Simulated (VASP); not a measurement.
Set up this calculation in VASP 6.6.1, as the native input.

| Quantity | Value |
| --- | --- |
| Task | single point |
| Functional | PBE |
| Potentials or basis | VASP PAW PBE potentials, release 64 (Ta_pv, Al, Au) |
| Cutoff | 520 eV |
| k mesh | 4 × 4 × 4 |
| Occupations | gaussian, width 0.1 eV |
| Spin | no spin polarisation |
| Dipole correction | no |
| Further INCAR settings | ALGO = Fast; EDIFF = 1e-06; NBANDS = 28 |

The structure of TaAl5Au lies in POSCAR:

```
TaAl5Au
1.0
    4.0000146600      0.0000000000      0.0000000000
    0.0000000000      4.0000146600      0.0000000000
    0.0000000000      0.0000000000      6.3961613500
Ta Al Au
1 5 1
Direct
    0.0000000000      0.0000000000      0.0000000000
    0.0000000000      0.5000000000      0.2980237600
    0.0000000000      0.5000000000      0.7019762400
    0.5000000000      0.0000000000      0.2980237600
    0.5000000000      0.0000000000      0.7019762400
    0.5000000000      0.5000000000      0.0000000000
    0.0000000000      0.0000000000      0.5000000000
```

The cell was built by a generator and needn't be a form met in nature.

The cell isn't the ideal one: species swapped into the TiGa5Co type (P4/mmm, No. 123).

One way to write it, as run:

INCAR

```
  PREC = Accurate
  ENCUT = 520
  EDIFF = 1E-6
  ISMEAR = 0
  SIGMA = 0.1
  LREAL = False
  LASPH = True
  NELM = 100
  ALGO = Fast
  ISIF = 2
  LWAVE = False
  LCHARG = True
  GGA = PE
  LELF = True
  LVHAR = True
  NBANDS = 28
```

KPOINTS

```
regular mesh
0
Gamma
  4 4 4
```

Potentials or basis: VASP PAW PBE potentials, release 64 (Ta_pv, Al, Au).

The run is started by

```console
$ cat potpaw_PBE.64/Ta_pv/POTCAR potpaw_PBE.64/Al/POTCAR potpaw_PBE.64/Au/POTCAR > POTCAR
$ mpirun -np 1 vasp_std > vasp.out
```

Results of the run:

* Pressure: 29.3 GPa
* Largest force: 2.448 eV/Å
* Band gap on the k mesh: none (metal or under the smearing width)

Caveat: the k mesh is coarse (spacing up to 0.39 Å⁻¹), so the values aren't converged; the pressure on the cell as given is tens of GPa; forces of over 1 eV/Å show positions far from the minimum, so gaps and moduli don't describe the material at rest.

Wall time 48 s on 1 thread of Intel(R) Xeon(R) Platinum 8375C CPU @ 2.90GHz (Ice Lake), with other jobs on the host, peak memory 0.23 GiB.
